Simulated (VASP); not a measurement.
# Ga2B (P1) in VASP: single point with PBE

Aim: the single point of Ga2B with PBE.

Everything below comes from runs of VASP 6.6.1. Logs are shortened: lines on timing, memory, paths and dates and some standing lists are left out, and cuts for length are marked.

## (1) The cell of the first run

The typed cell holds 6 atoms: a = 3.688 Å, b = 3.715 Å, c = 7.656 Å, α = 102.72°, β = 92.57°, γ = 116.46°.

The cell was built by a generator and needn't be a form met in nature.

## (2) Single point, PBE (the structure that the rattled cell fell into)

INCAR reads:

```
  ALGO = Fast
  EDIFF = 1E-6
  ENCUT = 520
  GGA = PE
  ISIF = 2
  ISMEAR = 0
  LASPH = True
  LCHARG = True
  LELF = True
  LREAL = False
  LVHAR = True
  LWAVE = False
  NBANDS = 38
  NELM = 100
  PREC = Accurate
  SIGMA = 0.1
```

KPOINTS reads:

```
k-points
0
Gamma
  6 6 4
```

POSCAR reads:

```
Ga2B
1.0
    3.6878405058      0.0000000000      0.0000000000
   -1.6548792605      3.3256896386      0.0000000000
   -0.3428211681     -2.0534822296      7.3679695300
Ga B
4 2
Direct
    0.1128095816      0.4989730609      0.0269272243
    0.9819396216      0.0242053711      0.4932264359
    0.5367745679      0.2272795952      0.2668588819
    0.4355151136      0.7925955705      0.7369604843
    0.8328331431      0.8302604672      0.2043779860
    0.1001279721      0.1266859350      0.7716489875
```

Potentials or basis: VASP PAW PBE potentials, release 64 (Ga_d, B).

Started as:

```
$ cat potpaw_PBE.64/Ga_d/POTCAR potpaw_PBE.64/B/POTCAR > POTCAR
$ mpirun -np 1 vasp_std > vasp.out
```

OUTCAR:

```text
EDIFF = 1E-6
   ENCUT = 520
   GGA = PE
   ISIF = 2
   ISMEAR = 0
   LASPH = True
   LREAL = False
   NELM = 100
   PREC = Accurate

 ion  position               nearest neighbor table
   1  0.113  0.499  0.027-   6 2.12   5 2.22   5 2.54   3 2.63   4 2.77   3 2.86
   2  0.982  0.024  0.493-   6 2.07   5 2.13   3 2.70   4 2.75   3 2.76   3 2.77   4 2.79
   3  0.537  0.227  0.267-   5 2.18   5 2.19   5 2.30   1 2.63   2 2.70   2 2.76   2 2.77   1 2.86

   4  0.436  0.793  0.737-   6 2.10   6 2.17   6 2.30   2 2.75   1 2.77   2 2.79
   5  0.833  0.830  0.204-   2 2.13   3 2.18   3 2.19   1 2.22   3 2.30   1 2.54
   6  0.100  0.127  0.772-   2 2.07   4 2.10   1 2.12   4 2.17   4 2.30

  LATTYP: Found a triclinic cell.
 ALAT       =     3.8978382467
 B/A-ratio  =     0.9461245625
 C/A-ratio  =     2.2281529746
 COS(alpha) =     0.0040599768
 COS(beta)  =     0.4538156958
 COS(gamma) =     0.5215612133

  Lattice vectors:

 A1 = (  -2.0329612453,  -3.3256896386,   0.0000000000)
 A2 = (  -3.6878405058,   0.0000000000,   0.0000000000)
 A3 = (  -0.0352608167,  -4.5978970476,  -7.3679695300)

Analysis of symmetry for initial positions (statically):
=====================================================================
 Subroutine PRICEL returns:
 Original cell was already a primitive cell.

 Routine SETGRP: Setting up the symmetry group for a
 triclinic supercell.

 Subroutine GETGRP returns: Found  1 space group operations
 (whereof  1 operations were pure point group operations)
 out of a pool of  2 trial point group operations.

The static configuration has the point symmetry C_1 .

Analysis of symmetry for dynamics (positions and initial velocities):
=====================================================================
 Subroutine PRICEL returns:
 Original cell was already a primitive cell.

 Routine SETGRP: Setting up the symmetry group for a
 triclinic supercell.

 Subroutine GETGRP returns: Found  1 space group operations
 (whereof  1 operations were pure point group operations)
 out of a pool of  2 trial point group operations.

The dynamic configuration has the point symmetry C_1 .

 Subroutine INISYM returns: Found  1 space group operations
 (whereof  1 operations are pure point group operations),
 and found     1 'primitive' translations

----------------------------------------------------------------------------------------

                                     Primitive cell

  volume of cell :      90.3653

  direct lattice vectors                    reciprocal lattice vectors
     3.687840506  0.000000000  0.000000000     0.271161401  0.134931226  0.050222621
    -1.654879261  3.325689639  0.000000000     0.000000000  0.300689514  0.083803356
    -0.342821168 -2.053482230  7.367969530     0.000000000  0.000000000  0.135722603

  length of vectors
     3.687840506  3.714678578  7.656454180     0.307013441  0.312149301  0.135722603

  position of ions in fractional coordinates (direct lattice)
     0.112809582  0.498973061  0.026927224
     0.981939622  0.024205371  0.493226436
     0.536774568  0.227279595  0.266858882
     0.435515114  0.792595570  0.736960484
     0.832833143  0.830260467  0.204377986
     0.100127972  0.126685935  0.771648988

  ion indices of the primitive-cell ions
   primitive index   ion index
                 1           1
                 2           2
                 3           3
                 4           4
                 5           5
                 6           6

----------------------------------------------------------------------------------------

 KPOINTS: k-points

Automatic generation of k-mesh.
 Grid dimensions read from file:
 generate k-points for:    6    6    4

 Generating k-lattice:

  Cartesian coordinates                     Fractional coordinates (reciprocal lattice)
     0.045193567  0.022488538  0.008370437     0.166666667  0.000000000  0.000000000
     0.000000000  0.050114919  0.013967226     0.000000000  0.166666667  0.000000000
     0.000000000  0.000000000  0.033930651     0.000000000  0.000000000  0.250000000

  Length of vectors
     0.051168907  0.052024883  0.033930651

  Shift w.r.t. Gamma in fractional coordinates (k-lattice)
     0.000000000  0.000000000  0.000000000

 Subroutine IBZKPT returns following result:
 ===========================================

 Found     76 irreducible k-points:

 Following reciprocal coordinates:
            Coordinates               Weight
  0.000000  0.000000  0.000000      1.000000
  0.166667 -0.000000  0.000000      2.000000
  0.333333 -0.000000 -0.000000      2.000000
  0.500000 -0.000000 -0.000000      1.000000
  0.000000  0.166667  0.000000      2.000000
  0.166667  0.166667  0.000000      2.000000
[... 16 lines left out ...]
  0.333333 -0.000000  0.250000      2.000000
  0.500000 -0.000000  0.250000      2.000000
 [... further k-points ...]
   k-points           NKPTS =     76   k-points in BZ     NKDIM =     76   number of bands    NBANDS=     38
   number of dos      NEDOS =    301   number of ions     NIONS =      6
   total plane-waves  NPLWV =  47040
   dimension x,y,z NGX =    28 NGY =   28 NGZ =   60
   dimension x,y,z NGXF=    56 NGYF=   56 NGZF=  120
   ions per type =               4   2
   NGX,Y,Z   is equivalent  to a cutoff of  12.62, 12.53, 13.03 a.u.
   NGXF,Y,Z  is equivalent  to a cutoff of  25.24, 25.06, 26.06 a.u.
 SYSTEM =  unknown system
   PREC   = accura    normal or accurate (medium, high low for compatibility)
   ISTART =      0    job   : 0-new  1-cont  2-samecut
   ICHARG =      2    charge: 1-file 2-atom 10-const
   ISPIN  =      1    spin polarized calculation?
   LNONCOLLINEAR =      F non collinear calculations
   LSORBIT =      F    spin-orbit coupling
   LASPH  =      T    aspherical Exc in radial PAW
   ENCUT  =  520.0 eV  38.22 Ry    6.18 a.u.   6.86  6.91 14.24*2*pi/ulx,y,z
   NELM   =    100;   NELMIN=  2; NELMDL= -5     # of ELM steps
   EDIFF  = 0.1E-05   stopping-criterion for ELM
   LREAL  =      F    real-space projection
   EDIFFG = 0.1E-04   stopping-criterion for IOM
   NSW    =      0    number of steps for IOM
   IBRION =     -1    ionic relax: 0-MD 1-quasi-New 2-CG
   NFREE  =      0    steps in history (QN), initial steepest desc. (CG)
   ISIF   =      2    stress and relaxation
   ISYM   =      2    0-nonsym 1-usesym 2-fastsym
   POTIM  = 0.5000    time-step for ionic-motion
   TEBEG  =    0.0;   TEEND  =   0.0 temperature during run
   PSTRESS=    0.0 pullay stress
   NELECT =      58.0000    total number of electrons
   NUPDOWN=      -1.0000    fix difference up-down
   EMIN   =  10.00;   EMAX   =-10.00  energy-range for DOS
   EFERMI =   0.00;   METHOD = LEGACY
   ISMEAR =     0;   SIGMA  =   0.10  broadening in eV -4-tet -1-fermi 0-gaus
   EFERMI_NEDOS =   21; number of points for ismear=-14 and -15
   IALGO  =     68    algorithm
   IMIX   =      4    mixing-type and parameters
     AMIX     =   0.40;   BMIX     =  1.00
     AMIX_MAG =   1.60;   BMIX_MAG =  1.00
  volume/ion in A,a.u.               =      15.06       101.64
  Fermi-wavevector in a.u.,A,eV,Ry     =   1.412159  2.668594 27.132644  1.994193
  Thomas-Fermi vector in A             =   2.533936
   LORBIT       =      0    0 simple, 1 ext, 2 COOP (PROOUT), +10 PAW based schemes
   GGA     = PE    functional components
   LHFCALC =     F    Hartree Fock is set to
   AEXX    =    0.0000 exact exchange contribution
   IVDW    =     0    specifies the selected vdW correction
   LEPSILON=     F    determine dielectric tensor
   LRPA    =     F    only Hartree local field effects (RPA)
 non-spin polarized calculation
 RMM-DIIS sequential band-by-band and
 Gauss-broadening in eV      SIGMA  =   0.10
  energy-cutoff  :      520.00
  volume of cell :       90.37
 maximum number of plane-waves:      2460
   NGX = 13   NGY = 13   NGZ = 29

 number of electron      58.0000000 magnetization

 Free energy of the ion-electron system (eV)
  ---------------------------------------------------
  ext. energy  EPLUGINS =         0.00000000
  ---------------------------------------------------
  free energy    TOTEN  =       -22.69246910 eV

  energy without entropy =      -22.68627571  energy(sigma->0) =      -22.68937241

 E-fermi :   5.6446     XC(G=0): -11.0030

 val. band max:        5.6198884484   @ k =   0.5000  -0.0000   0.5000
 cond. band min:       5.6782835042   @ k =   0.5000   0.1667   0.2500
 fundamental gap:      0.0583950558
 Fermi energy:         5.6446442330

 k-point     1 :       0.0000    0.0000    0.0000
  band No.  band energies     occupation
      1      -9.8750      2.00000
      2      -9.8337      2.00000
      3      -9.7906      2.00000
      4      -9.7383      2.00000
      5      -9.7145      2.00000
      6      -9.6654      2.00000
[... 30 lines left out ...]
     37      10.8369      0.00000
     38      11.0140      0.00000

 k-point     2 :       0.1667   -0.0000    0.0000
  band No.  band energies     occupation
      1      -9.8592      2.00000
      2      -9.8183      2.00000
      3      -9.7733      2.00000
      4      -9.7391      2.00000
      5      -9.6991      2.00000
      6      -9.6679      2.00000
[... 30 lines left out ...]
     37      11.3602      0.00000
     38      11.7545      0.00000

 k-point     3 :       0.3333   -0.0000   -0.0000
  band No.  band energies     occupation
      1      -9.8449      2.00000
      2      -9.7953      2.00000
      3      -9.7311      2.00000
      4      -9.7191      2.00000
      5      -9.6809      2.00000
      6      -9.6723      2.00000
[... 30 lines left out ...]
     37      11.7496      0.00000
[... 781 lines left out ...]
 k-point    23 :       0.3333   -0.0000    0.2500
  band No.  band energies     occupation
      1      -9.8416      2.00000
      2      -9.7999      2.00000
      3      -9.7325      2.00000
      4      -9.7129      2.00000
      5      -9.6790      2.00000
      6      -9.6708      2.00000
[... 30 lines left out ...]
     37      12.4083      0.00000
     38      12.9154      0.00000

 k-point    24 :       0.5000   -0.0000    0.2500
  band No.  band energies     occupation
      1      -9.8435      2.00000
      2      -9.7906      2.00000
      3      -9.7190      2.00000
      4      -9.6881      2.00000
      5      -9.6710      2.00000
      6      -9.6608      2.00000
[... 30 lines left out ...]
     37      12.4848      0.00000
     38      13.7797      0.00000

 [... further k-points ...]

------------------------ aborting loop because EDIFF is reached ----------------------------------------

  FORCE on cell =-STRESS in cart. coord.  units (eV):
  Direction    XX          YY          ZZ          XY          YZ          ZX
  --------------------------------------------------------------------------------------
  -------------------------------------------------------------------------------------
  Total       -0.7373690      0.2426649      0.1421863     -0.0417266     -0.5458593      0.0227946
  in kB      -13.0735570      4.3024512      2.5209635     -0.7398125     -9.6780893      0.4041490
  external PRESSURE =      -2.0833808 kB  Pullay stress =       0.0000000 kB

 VOLUME and BASIS-vectors are now :
 -----------------------------------------------------------------------------
  energy-cutoff  :      520.00
  volume of cell :       90.37
      direct lattice vectors                 reciprocal lattice vectors
     3.687840506  0.000000000  0.000000000     0.271161401  0.134931226  0.050222621
    -1.654879261  3.325689639  0.000000000     0.000000000  0.300689514  0.083803356
    -0.342821168 -2.053482230  7.367969530     0.000000000  0.000000000  0.135722603

 POSITION                                       TOTAL-FORCE (eV/Angst)
 -----------------------------------------------------------------------------------
     -0.41895      1.60413      0.19840         0.240142     -0.247261     -0.155308
      3.41209     -0.93233      3.63408         0.000194      0.058083      0.055428
      1.51193      0.20787      1.96621        -0.091145      0.099272      0.123074
      0.04181      1.12259      5.42990        -0.008224     -0.048904      0.220921
      1.62731      2.34150      1.50585         0.032398     -0.049487     -0.212085
     -0.10493     -1.16325      5.68549        -0.173364      0.188296     -0.032029
 -----------------------------------------------------------------------------------
    total drift:                                0.000930     -0.001023      0.001353

  FREE ENERGIE OF THE ION-ELECTRON SYSTEM (eV)
  ---------------------------------------------------
  free  energy   TOTEN  =       -22.6924691022 eV

  energy  without entropy=      -22.6862757141  energy(sigma->0) =      -22.68937241
```

Run time: 5.4 min. Hardware: 1 thread of Intel Xeon Platinum 8259CL at 2.50GHz (Skylake/Cascade Lake), shared host; peak memory 0.34 GiB.

What came out:

```yaml
Free_energy: -22.6925 eV
Pressure: -0.2 GPa
Largest_force: 0.378 eV/Å
Band_gap_on_the_k_mesh: none (metal or under the smearing width)
```

Forces on the atoms (eV/Å):
```
Ga   0.240 -0.247 -0.155
Ga   0.000  0.058  0.055
Ga  -0.091  0.099  0.123
Ga  -0.008 -0.049  0.221
B    0.032 -0.049 -0.212
B   -0.173  0.188 -0.032
```

Levels at points of the mesh, in eV from the Fermi level:
| k point | band 27 | band 28 | band 29 | band 30 | band 31 | band 32 |
| --- | --- | --- | --- | --- | --- | --- |
| (0.00, 0.00, 0.00) | -0.67 | -0.36 | 0.44 | 1.58 | 1.81 | 2.68 |
| (0.50, 0.00, 0.00) | -2.79 | -1.76 | -1.05 | -0.09 | 1.31 | 2.54 |
| (0.00, 0.50, 0.00) | -2.65 | -1.63 | -1.37 | -0.03 | 1.14 | 2.55 |
| (0.50, 0.50, 0.00) | -3.20 | -2.43 | -1.11 | -0.72 | 0.88 | 2.20 |
| (0.00, 0.00, 0.50) | -0.23 | -0.13 | 1.30 | 1.96 | 2.37 | 2.77 |
| (0.50, 0.00, 0.50) | -2.52 | -1.87 | -1.48 | -0.02 | 0.91 | 2.40 |
| (0.00, 0.50, 0.50) | -2.67 | -1.79 | -1.15 | -0.07 | 1.58 | 2.50 |
| (0.50, 0.50, 0.50) | -3.33 | -2.03 | -1.75 | -0.75 | 0.69 | 1.46 |
